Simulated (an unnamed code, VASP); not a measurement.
# Mo (linear Mo chain): VASP beside the unnamed code

Wanted: the spread between two codes on one cell, functional and k mesh. The cell is taken from a series of runs on this material, whose earlier steps may have relaxed, scaled, displaced or heated it; both programs get it as it stands.

Method: plane waves, with VASP 6.6.1 beside it; PBEsol, in the unnamed code.

### Step 1. The structure

The cell holds 1 atom: 1 Mo. Cell: a = 7.500 Å, b = 7.500 Å, c = 1.921 Å, α = 90.0°, β = 90.0°, γ = 90.0°. Vacuum lies along a and b. The structure's axis is c.

As a file:

```xyz
1
Lattice="7.5000 0.0000 0.0000 0.0000 7.5000 0.0000 0.0000 0.0000 1.9211" Properties=species:S:1:pos:R:3
Mo    3.7500    3.7500    0.0000
```

### Step 2. VASP: single point, PBEsol, pair 1

A single point takes one fixed geometry, so differences don't come from the geometry; what else differs is listed under the comparison.

Lines of VASP's logs that name or quote its potential files are left out.

INCAR reads:

```
SYSTEM = Mo
PREC = Accurate
ENCUT = 500
EDIFF = 1E-06
NELM = 200
ISMEAR = -1
SIGMA = 0.05
LREAL = .FALSE.
ALGO = Normal
GGA = PS
NBANDS = 13
ISPIN = 2
MAGMOM = -0
LASPH = .TRUE.
LMAXMIX = 4
LORBIT = 11
LWAVE = .FALSE.
LCHARG = .FALSE.
ISIF = 2
GGA_COMPAT = .FALSE.
```

POSCAR reads:

```
Mo
1.0
    7.5000000000      0.0000000000      0.0000000000
    0.0000000000      7.5000000000      0.0000000000
    0.0000000000      0.0000000000      1.9210788392
Mo
1
Direct
    0.5000000000      0.5000000000      0.0000000000
```

KPOINTS reads:

```
Automatic mesh
0
Gamma
1 1 42
0 0 0
```

The projector-augmented-wave data sets are Mo_sv (PBE family, release 64).

Started as:

```
$ mpirun -np 1 vasp_std
```

Numbers of over 12 decimals in the logs are rounded to 6 here.

The program printed:

```text
[banner, memory and clock lines left out]
running    1 mpi-ranks, on    1 nodes
 distrk:  each k-point on    1 cores,    1 groups
 distr:  one band on    1 cores,    1 groups

 POSCAR found type information on POSCAR Mo
 POSCAR found :  1 types and       1 ions
|                                                                             |
|               ----> ADVICE to this user running VASP <----                  |
|                                                                             |
|     You enforced a specific xc type in the INCAR file but a different       |
|     [... a line on the potential file left out ...]
|     I HOPE YOU KNOW WHAT YOU ARE DOING!                                     |
|                                                                             |

 LDA part: xc-table for (Slater+PW92), standard interpolation
 POSCAR, INCAR and KPOINTS ok, starting setup
 FFT: planning ... GRIDC
 FFT: planning ... GRID_SOFT
 FFT: planning ... GRID
 WAVECAR not read
 entering main loop
       N       E                     dE             d eps       ncg     rms          rms(c)
DAV:   1     0.769773552497E+02    0.76977E+02   -0.86009E+03  1632   0.813E+02
DAV:   2    -0.392540915649E+01   -0.80903E+02   -0.76411E+02  1398   0.212E+02
DAV:   3    -0.602766750933E+01   -0.21023E+01   -0.19437E+01  1409   0.290E+01
DAV:   4    -0.605363571728E+01   -0.25968E-01   -0.25911E-01  1336   0.324E+00
DAV:   5    -0.605409391315E+01   -0.45820E-03   -0.45818E-03  1405   0.397E-01    0.408E+01
DAV:   6    -0.563487481249E+01    0.41922E+00   -0.52784E-01  1319   0.537E+00    0.245E+01
DAV:   7    -0.555000718988E+01    0.84868E-01   -0.34248E-01  1339   0.471E+00    0.788E-01
DAV:   8    -0.553842408838E+01    0.11583E-01   -0.37413E-02  1344   0.157E+00    0.213E-01
DAV:   9    -0.553866192192E+01   -0.23783E-03   -0.94131E-04  1329   0.280E-01    0.937E-02
DAV:  10    -0.553969591042E+01   -0.10340E-02   -0.71807E-04  1189   0.192E-01    0.559E-02
DAV:  11    -0.554045789412E+01   -0.76198E-03   -0.39385E-04  1229   0.119E-01    0.261E-02
DAV:  12    -0.554068903027E+01   -0.23114E-03   -0.68952E-05  1320   0.440E-02    0.107E-02
DAV:  13    -0.554084022384E+01   -0.15119E-03   -0.41609E-05  1179   0.247E-02    0.802E-03
DAV:  14    -0.554089257447E+01   -0.52351E-04   -0.23544E-05  1214   0.207E-02    0.312E-03
DAV:  15    -0.554089528738E+01   -0.27129E-05   -0.11250E-06  1080   0.543E-03    0.153E-03
DAV:  16    -0.554089580005E+01   -0.51268E-06   -0.37546E-07   990   0.359E-03
   1 F= -.55408958E+01 E0= -.55353887E+01  d E =-.110142E-01  mag=    -0.0000
```

Parts of OUTCAR (step 2):

```text
ion  position               nearest neighbor table
   1  0.500  0.500  0.000-

  LATTYP: Found a simple tetragonal cell.
 ALAT       =     7.5000000000
 C/A-ratio  =     0.2561438452

 Subroutine GETGRP returns: Found 16 space group operations
 (whereof 16 operations were pure point group operations)

The static configuration has the point symmetry D_4h.

 Found     22 irreducible k-points:

   k-points           NKPTS =     22   k-points in BZ     NKDIM =     22   number of bands    NBANDS=     13

   dimension x,y,z NGX =    56 NGY =   56 NGZ =   14
   dimension x,y,z NGXF=   112 NGYF=  112 NGZF=   28

   ENCUT  =  500.0 eV  36.75 Ry    6.06 a.u.  13.67 13.67  3.50*2*pi/ulx,y,z

   NELECT =      14.0000    total number of electrons

 k-points in reciprocal lattice and weights: Automatic mesh
   0.00000000  0.00000000  0.00000000       0.024
   0.00000000  0.00000000  0.02380952       0.048
   0.00000000  0.00000000  0.04761905       0.048
   0.00000000  0.00000000  0.07142857       0.048
   0.00000000  0.00000000  0.09523810       0.048
   0.00000000  0.00000000  0.11904762       0.048
   0.00000000  0.00000000  0.14285714       0.048
   0.00000000  0.00000000  0.16666667       0.048
   0.00000000  0.00000000  0.19047619       0.048
[...]
0.00000000  0.00000000  0.47619048       0.048
   0.00000000  0.00000000  0.50000000       0.024

 average (electrostatic) potential at core
       1 -82.9583

 E-fermi :  -2.0005

 spin component 1
 k-point     1 :       0.0000    0.0000    0.0000
  band No.  band energies     occupation
    ...
      4     -31.5916      1.00000
      5      -7.7846      1.00000
      6      -3.8552      1.00000
      7      -3.8389      1.00000
      8      -3.5310      1.00000
      9       0.1295      0.00000
     10       0.1295      0.00000
     11       2.2612      0.00000
     12       3.2173      0.00000
     13       5.0088      0.00000

 k-point     2 :       0.0000    0.0000    0.0238
  band No.  band energies     occupation
    ...
      4     -31.6808      1.00000
      5      -7.6815      1.00000
      6      -3.8381      1.00000
      7      -3.8219      1.00000
      8      -3.4920      1.00000
      9       0.1349      0.00000
     10       0.1349      0.00000
     11       2.2852      0.00000
     12       3.2393      0.00000
     13       5.0132      0.00000

 k-point     3 :       0.0000    0.0000    0.0476
  band No.  band energies     occupation
    ...
      4     -31.9425      1.00000
      5      -7.3816      1.00000
      6      -3.7869      1.00000
      7      -3.7708      1.00000
      8      -3.3719      1.00000
      9       0.1472      0.00000
     10       0.1472      0.00000
     11       2.3574      0.00000
     12       3.3053      0.00000
     13       5.0016      0.00000

 k-point     4 :       0.0000    0.0000    0.0714
  band No.  band energies     occupation
    ...
      4     -32.3599      1.00000
      5      -6.9127      1.00000
      6      -3.7019      1.00000
      7      -3.6861      1.00000
      8      -3.1607      1.00000
      9       0.1534      0.00000
     10       0.1534      0.00000
     11       2.4780      0.00000
     12       3.4153      0.00000
     13       4.8467      0.00000

 k-point     5 :       0.0000    0.0000    0.0952
  band No.  band energies     occupation
    ...
      4     -32.9094      1.00000
      5      -6.3196      1.00000
      6      -3.5836      1.00000
      7      -3.5683      1.00000
      8      -2.8399      1.00000
      9       0.1258      0.00000
     10       0.1258      0.00000
     11       2.6477      0.00000
     12       3.5692      0.00000
     13       4.3939      0.00000

 k-point     6 :       0.0000    0.0000    0.1190
  band No.  band energies     occupation
    ...
      4     -33.5639      1.00000
      5      -5.6603      1.00000
      6      -3.4330      1.00000
      7      -3.4182      1.00000
      8      -2.3813      0.99951
      9       0.0152      0.00000
     10       0.0152      0.00000
     11       2.8675      0.00000
     12       3.8392      0.00000
     13       3.8392      0.00000

  Total       -0.2003591     -0.2003591     21.1490362      0.0000000     -0.0000000      0.0000000
  in kB       -2.9706534     -2.9706534    313.5692354      0.0000000     -0.0000000      0.0000000
  external PRESSURE =     102.5426429 kB  Pullay stress =       0.0000000 kB

  energy-cutoff  :      500.00
  volume of cell :      108.06
      direct lattice vectors                 reciprocal lattice vectors
     7.500000000  0.000000000  0.000000000     0.133333333  0.000000000  0.000000000
     0.000000000  7.500000000  0.000000000     0.000000000  0.133333333  0.000000000
     0.000000000  0.000000000  1.921078839     0.000000000  0.000000000  0.520540844

 POSITION                                       TOTAL-FORCE (eV/Angst)
 -----------------------------------------------------------------------------------
      3.75000      3.75000      0.00000         0.000000      0.000000      0.000000
 -----------------------------------------------------------------------------------
    total drift:                                0.000000      0.000000      0.000000

  FREE ENERGIE OF THE ION-ELECTRON SYSTEM (eV)
  ---------------------------------------------------
  free  energy   TOTEN  =        -5.5408958001 eV

  energy  without entropy=       -5.5298816070  energy(sigma->0) =       -5.53538870

 total charge
# of ion       s       p       d       tot
------------------------------------------
    1        2.361   6.122   5.118  13.600

 magnetization (x)
# of ion       s       p       d       tot
------------------------------------------
    1        0.000  -0.000  -0.000  -0.000

[... 6 further parts left out ...]
```

### Step 3. The unnamed code: single point, PBEsol, pair 1

The unnamed code runs on its default PAW (the set named soft_2) files.

The same cell, functional, mesh and smearing now go to the unnamed code, which takes its cutoff from its data sets.

input.yaml reads:

```yaml
crystal:
  lattice:
    - [7.5, 0.0, 0.0]
    - [0.0, 7.5, 0.0]
    - [0.0, 0.0, 1.9210788392]
  atoms:
    - { symbol: Mo, position: [0.5, 0.5, 0.0], spin: 3.0 }
magnetization:
  spin_polarized: true
kpoints:
  mp_grid: { grid: [1, 1, 42] }
scf:
  occupations: { method: fermi_dirac, width: 0.05 }
hamiltonian:
  xc: pbesol
output:
  transmission:
    e_range: [-2, 2]
    de: 0.035
    kmesh: [1, 1]
    reduced_basis: true
    leads: [[0, 0]]
  stress: true
```

Started as:

```
$ dft run input.yaml --threads 4 --pin off --max-ram 8192MiB --backend cpu --events-out ev --progress --plain --runs-dir out
```

The program printed:

```text
Engine: dft, aarch64-unknown-linux-gnu
Pseudopotentials: kind: paw
Pseudopotential: Mo, paw, valence charge 14, recommended cutoff 420 eV (normal), Mo.paw
Functional definition: PBEsol
  exchange = pbesol_x
  correlation = pbesol_c
Crystal: 1 atoms, lattice volume = 108.061 Å³
Basis set: ecut = 420 eV, 2079 PW (Γ)
Bands: 13, of which v1, the nominal top of the filled ones, is band 7 counted from 1 (6 counted from 0)
Symmetry: 16 space group operations
Space group: P4/mmm (ITA 123), of the structure as read, at distance tolerance 4.8e-5 Å
Magnetic group: BNS 123.339 (UNI 999), of the structure as read, at distance tolerance 4.8e-5 Å
k-points: 22 of 42
Non-local potential: Mo, projectors of the file, l = 0: 3, l = 1: 2, l = 2: 2, l = 3: 1
PAW form: soft (Blöchl's): semilocal exchange-correlation on the pseudo side does not see the compensation charge
PAW frozen core: Mo, regenerated for the run's functional, and the local potential with it (the file was generated under x = pbe(κ = 0.804, μ = 0.219515), c = pbe(β = 0.066725))
PAW one-centre angular grid: Mo, 590 points (default); XC on 64 Gauss nodes
Initial density: superposition of atomic densities (neutral atoms: chi_scale 0, normalization atom)
Starting moments: Σ|m| = 3 μB on 1 of 1 site
Initial wavefunctions: pseudopotential atomic-orbital guess
Functional: x = pbesol(κ = 0.804, μ = 0.123457), c = pbesol(β = 0.046)
SCF iter   1: F=—  HF=-4889.933086 eV  |F-HF|=—  |Δ(HF+E_count)|=         —  Δρ=4.39e-2 (↑4.03e-2 ↓4.39e-2)  dr2=5.29e-1  dr2_m=1.64e0  M=0.531 μB ∫|m|=0.535 μB  β_m=0.30  ethr=3.10e-3  ⟨swp⟩=6.9  Hψ=3721  notcnv=0
Mixer restart at iter 1: flushing history
preconditioner: auto → LDOS  [metal: Δε(μ)=0.012 eV  Ē_g=7.542 eV  σ=0.050 eV  W_gap=0.06  n_scr=20 (ndim 8)  ℏωp=8.7 eV  f_vac=0.605  D(μ)=1.64/eV (n_scr^D=8)]
spin=Collinear: LDOS preconditioning applied to the charge; magnetization (m = ρ↑ − ρ↓) channel mixes plain (no charge-response kernel on spin).
SCF iter   2: F=—  HF=-4890.492466 eV  |F-HF|=—  |Δ(HF+E_count)|=   5.59e-1  Δρ=3.14e-2 (↑3.03e-2 ↓3.14e-2)  dr2=1.93e-1  dr2_m=8.97e-1  M=0.395 μB ∫|m|=0.399 μB  β_m=0.65  ethr=3.10e-3  ⟨swp⟩=2.1  Hψ=1139  notcnv=0  defer=30
preconditioner: auto → Resta (q_TF=auto, 1.941 Å⁻¹)  ε∞=2.4  [insulator: Δε(μ)=0.172 eV  Ē_g=7.513 eV  σ=0.050 eV  W_gap=0.65  n_scr=20 (ndim 8)  ℏωp=8.7 eV  f_vac=0.616  D(μ)=0.73/eV (n_scr^D=4)  ε∞_Penn≈2.4  vacuum switching on, ρ_ref=4.1e-3 e/Å³]
spin=Collinear: Resta preconditioning applied to the charge; magnetization (m = ρ↑ − ρ↓) channel mixes plain (no charge-response kernel on spin).
SCF iter   3: F=—  HF=-4891.320518 eV  |F-HF|=—  |Δ(HF+E_count)|=   8.28e-1  Δρ=3.36e-3 (↑2.25e-3 ↓3.36e-3)  dr2=7.97e-3  dr2_m=6.42e-3  M=0.076 μB ∫|m|=0.078 μB  β_m=0.66  ethr=1.38e-3  ⟨swp⟩=2.7  Hψ=1213  notcnv=0  defer=38
SCF iter   4: F=—  HF=-4891.324572 eV  |F-HF|=—  |Δ(HF+E_count)|=   4.05e-3  Δρ=9.77e-4 (↑9.77e-4 ↓8.89e-4)  dr2=6.07e-4  dr2_m=6.79e-4  M=0.028 μB ∫|m|=0.029 μB  β_m=0.73  ethr=5.69e-5  ⟨swp⟩=2.3  Hψ=1218  notcnv=0  defer=44
SCF iter   5: F=—  HF=-4891.325803 eV  |F-HF|=—  |Δ(HF+E_count)|=   1.23e-3  Δρ=2.86e-4 (↑2.86e-4 ↓1.99e-4)  dr2=2.83e-5  dr2_m=4.77e-5  M=0.007 μB ∫|m|=0.007 μB  β_m=0.87  ethr=4.33e-6  ⟨swp⟩=2.0  Hψ=910  notcnv=0  defer=44
SCF iter   6: F=—  HF=-4891.325966 eV  |F-HF|=—  |Δ(HF+E_count)|=   1.63e-4  Δρ=5.12e-5 (↑3.23e-5 ↓5.12e-5)  dr2=9.29e-6  dr2_m=7.33e-7  M=0.001 μB ∫|m|=0.001 μB  β_m=0.91  ethr=2.02e-7  ⟨swp⟩=2.2  Hψ=1000  notcnv=0  defer=44
SCF iter   7: F=—  HF=-4891.325971 eV  |F-HF|=—  |Δ(HF+E_count)|=   5.06e-6  Δρ=3.84e-6 (↑3.84e-6 ↓3.53e-6)  dr2=2.22e-8  dr2_m=7.35e-9  M=-0.000 μB ∫|m|=0.000 μB  β_m=0.94  ethr=6.63e-8  ⟨swp⟩=2.3  Hψ=742  notcnv=0  defer=44
SCF iter   8: F=—  HF=-4891.325971 eV  |F-HF|=—  |Δ(HF+E_count)|=   9.85e-8  Δρ=1.20e-6 (↑1.03e-6 ↓1.20e-6)  dr2=2.28e-9  dr2_m=7.25e-10  M=0.000 μB ∫|m|=0.000 μB  β_m=0.97  ethr=1.59e-10  ⟨swp⟩=2.4  Hψ=892  notcnv=0  defer=44
SCF iter   9: F=—  HF=-4891.325971 eV  |F-HF|=—  |Δ(HF+E_count)|=   3.27e-9  Δρ=1.12e-7 (↑8.04e-8 ↓1.12e-7)  dr2=5.94e-11  dr2_m=2.47e-12  M=0.000 μB ∫|m|=0.000 μB  β_m=0.99  ethr=1.63e-11  ⟨swp⟩=2.0  Hψ=763  notcnv=0  defer=44
SCF iter  10: F=-4891.325971 eV  HF=-4891.325971 eV  |F-HF|=4.55e-12  |Δ(HF+E_count)|=  2.64e-11  Δρ=2.65e-8 (↑2.65e-8 ↓2.58e-8)  dr2=3.34e-12  dr2_m=2.60e-14  M=-0.000 μB ∫|m|=0.000 μB  ethr=1.00e-12  ⟨swp⟩=5.0  Hψ=2087  notcnv=0
SCF 1 converged in 10 iterations: F = -4891.325971 eV  dr2 = 3.34e-12
  greatest PAW one-centre occupation: 1.010 electrons in one spin orbital (limit 2), on the Mo atom at site 0 (counted from 0), in its partial waves of l = 1
the search or the solves at the SCF's close seem to have found levels that the self-consistency loop had missed (the run counts 3). By its estimate they hold under 1e-12 electrons; where the run keeps them, the occupations were computed again with them
WARN: the starting moments were not kept: the SCF closed with an absolute magnetisation of 1.3e-7 μB, where they sum to 3 μB in size (1 site). That is at most 0.1 of that sum. Measured as dr2_m measures the in/out step, that magnetisation stands 7.3e-15 eV from none, at or under the dr2_threshold of 1.0e-7 eV: it is no larger than a step whose dr2_m would equal this threshold. The system may hold no moment; this SCF  [...]
transmission: 6 of 36 steps passed
transmission: 9 of 36 steps passed
[...]
transmission: 36 of 36 steps passed
SCF converged after 10 iterations
Magnetization: -0.0000 μB (7.0000 up, 7.0000 down)
Absolute magnetization: 0.0000 μB (∫|ρ↑−ρ↓|, with the PAW one-centre terms)
Spin contamination: 0.0000 ħ² per cell (⟨S²⟩ above its minimum at these occupations)
Per-site moments (μB) at R_I (Å): [(-4.152905634684303e-8, 0.79244502117)]
Free energy (F): -4891.325971 eV
Harris-Foulkes:  -4891.325971 eV  (|F-HF|=4.55e-12)
Internal energy: -4891.314959 eV  (E = F + TS)
E sigma→0 (E₀):  -4891.320465 eV
Entropy (-TS):   -0.011013 eV (-11.013 meV/atom)
Fermi energy:    -0.757766 eV
--- Per-component energies (eV) ---
  E_band       = -357.671182
  E_kinetic    = 453.546951
  E_local      = -3563.318483  (includes V_loc(G=0)·N_el)
  E_nonlocal   = 154.809526
  E_hartree    = 1487.857779
  E_xc         = -181.269536
  E_vxc        = -226.963311  (∫ρ·V_xc dr)
  E_paw        = -3148.467005  (= ΣΔE_a)
  E_vpaw       = -151.461561  (= ΣTr[D̂ρ^β])
  E_aug_tail   = 0.000041  (compensation charges beyond the density's cutoff)
  E_ewald      = -94.683532
  E_core_change = 0.209299  (= ΣΔE_core)
  E_smearing   = -0.011013  (= −TS)
  E_closure    = -0.000000  (closes the sum)
  Σ components = -4891.325971   (vs F -4891.325971, Δ=0.00e0)
--- Stress (GPa, compression-positive) ---
       -0.283192       0.000000       0.000000
        0.000000      -0.283192       0.000000
        0.000000       0.000000      30.243108
  P = ⅓ Tr σ = 9.8922 GPa (98.922 kbar)
--- Band table (eV; the first three rows and the last of 44) ---
  k-point 0 ↑: bands = [... 3 lower, -30.3688, -6.5866, -2.6148, -2.5985, -2.2938, 1.3649, 1.3649, 3.4929, ... 2 higher]
  k-point 1 ↑: bands = [... 3 lower, -30.4580, -6.4836, -2.5977, -2.5815, -2.2541, 1.3703, 1.3703, 3.5170, ... 2 higher]
  k-point 2 ↑: bands = [... 3 lower, -30.7196, -6.1840, -2.5463, -2.5303, -2.1319, 1.3826, 1.3826, 3.5894, ... 2 higher]
  k-point 21 ↓: bands = [... 3 lower, -34.3823, -6.7198, -6.7198, 1.7295, 1.7306, 4.6284, 7.3449, 11.3954, ... 2 higher]
--- Transmission ---
  basis      : 497 plane waves across, 3 finite elements along
  points     : 1, standing for a mesh of 1 x 1
  filling    : by the input's occupations and mesh, since the crystals that have channels conduct as metals do. If one of these is a semiconductor, that mesh has misplaced its level
  energies   : 115 from -2.000000 to 1.990000 eV about the Fermi level, 0.035000 eV apart; the leads are filled to 0.000000 eV, and channels, transmission and decay are at -0.005000 eV
  crystal 0  : Mo1, at the sites [0, 0], period 1.9211 Å: whole cells are its period
    offset         : up to 0.0000 Å between an atom of the period and one for which it stands
    filled         : 17.7 meV under the level at which it is neutral
    channels       : 6.000000e0 up, 6.000000e0 down
    conductance    : 8.2646e14 S/m² at 300 K; may be off by some 0.0 % by where its bands' edges are placed, 0.0 % from the distance to neutral
```

Elapsed: 23 s, on 4 threads of Arm Neoverse V2, shared host.

### Step 4. Comparison

Known differences besides the potentials themselves: the cutoff is 420 eV in the unnamed code and 500 eV in VASP; the unnamed code makes its cores anew for this functional, VASP keeps those of its PBE data sets. Total energies have different zeros and are not compared.

Compared:

| quantity | unnamed code | VASP | difference |
| --- | --- | --- | --- |
| pressure (GPa) | 9.89 | 10.25 | -0.36 |

### Step 5. The unnamed code: single point, PBEsol, pair 2

With cell and atoms fixed, the geometry can't cause a difference; cores, projectors, grids and the points listed under the comparison can. The cell compared in this pair holds 138.76 Å³, against 108.06 Å³ for the pair before.

The cell is taken from a series of runs on this material, whose earlier steps may have relaxed, scaled, displaced or heated it; both programs get it as it stands.

Changes to input.yaml since step 3:

```diff
@@ -4,3 +4,3 @@
     - [0.0, 7.5, 0.0]
-    - [0.0, 0.0, 1.9210788392]
+    - [0.0, 0.0, 2.466839873]
   atoms:
@@ -10,3 +10,3 @@
 kpoints:
-  mp_grid: { grid: [1, 1, 42] }
+  mp_grid: { grid: [1, 1, 33] }
 scf:
```

The program printed:

```text
[...]
Crystal: 1 atoms, lattice volume = 138.760 Å³
Basis set: ecut = 420 eV, 2697 PW (Γ)
Bands: 13, of which v1, the nominal top of the filled ones, is band 7 counted from 1 (6 counted from 0)
Symmetry: 16 space group operations
[...]
k-points: 17 of 33
[...]
Starting moments: Σ|m| = 3 μB on 1 of 1 site
[...]
--- Transmission ---
  basis      : 497 plane waves across, 4 finite elements along
  points     : 1, standing for a mesh of 1 x 1
[...]
crystal 0  : Mo1, at the sites [0, 0], period 2.4668 Å: whole cells are its period
[...]
filled         : 2.1 meV over the level at which it is neutral
    channels       : 6.000000e0 up, 4.000000e0 down
[...]
[key lines of the parts left out:]
SCF converged after 10 iterations
Magnetization: 2.5313 μB (8.2657 up, 5.7343 down)
Free energy (F): -4891.952373 eV
Fermi energy:    -1.367260 eV
P = ⅓ Tr σ = -1.6700 GPa (-16.700 kbar)
```

Run time: 22 s. Hardware: 4 threads of Arm Neoverse V2, shared host.

[end of part 1 of 2]

[Lines on the potential files, build, host, timing and source positions are cut from VASP's logs without a mark.]

[Logs are printed without paths, hosts, clocks, repeated set-up lines and the standing remarks that a program may print on its own settings, such as how far it seeks lower states.]

[Hosts, paths, dates, database ids (printed as entryN), source tags and the programs' standing remarks are cut or masked in the printed files.]

[VASP runs that did not converge can be left out without a line of their own.]
